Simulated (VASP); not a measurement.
CuI (zinc blende) is relaxed at rising pressure, each step from the one before. Symmetry mostly holds the structure type, and other phases were not tried. The mesh follows the cell, and a change of mesh leaves a small step in the series.

Here is the system:

Space group F-43m (No. 216); a = b = c = 5.945 Å, α = β = γ = 90.00°

| atom | site | symmetry | x | y | z |
|---|---|---|---|---|---|
| Cu | 4a | -43m | 0.0000 | 0.0000 | 0.0000 |
| I | 4d | -43m | 0.7500 | 0.7500 | 0.7500 |
(The calculation used a cell of 2 atoms; values per cell refer to that cell.)

Level of theory: PBEsol GGA, VASP's PBE PAW potentials (set 64) (plane waves; VASP). Run with 500 eV cut-off, 8×8×8 Γ-centred mesh, Gaussian smearing of 0.050 eV, potentials Cu I.

```json
[
 {"P (GPa)": "0", "V (Å³/atom)": "26.26", "H − H(0) (eV/atom)": "0.000", "space group": "F-43m", "k-mesh": "8×8×8"},
 {"P (GPa)": "5", "V (Å³/atom)": "(withheld)", "H − H(0) (eV/atom)": "(withheld)", "space group": "F-43m", "k-mesh": "8×8×8"},
 {"P (GPa)": "10", "V (Å³/atom)": "22.80", "H − H(0) (eV/atom)": "1.517", "space group": "F-43m", "k-mesh": "8×8×8"},
 {"P (GPa)": "20", "V (Å³/atom)": "20.93", "H − H(0) (eV/atom)": "2.876", "space group": "F-43m", "k-mesh": "8×8×8"},
 {"P (GPa)": "30", "V (Å³/atom)": "19.64", "H − H(0) (eV/atom)": "4.140", "space group": "F-43m", "k-mesh": "9×9×9"},
 {"P (GPa)": "45", "V (Å³/atom)": "(withheld)", "H − H(0) (eV/atom)": "(withheld)", "space group": "F-43m", "k-mesh": "9×9×9"}
]
```

**Question.** Complete the blanks.

**Answer.** 
- 45, V (Å³/atom): 18.26
- 45, H − H(0) (eV/atom): 5.910
- 5, V (Å³/atom): 24.21
- 5, H − H(0) (eV/atom): 0.785

Pressures at which the relaxation failed are left out.

The compound is CuI in the zinc blende structure.
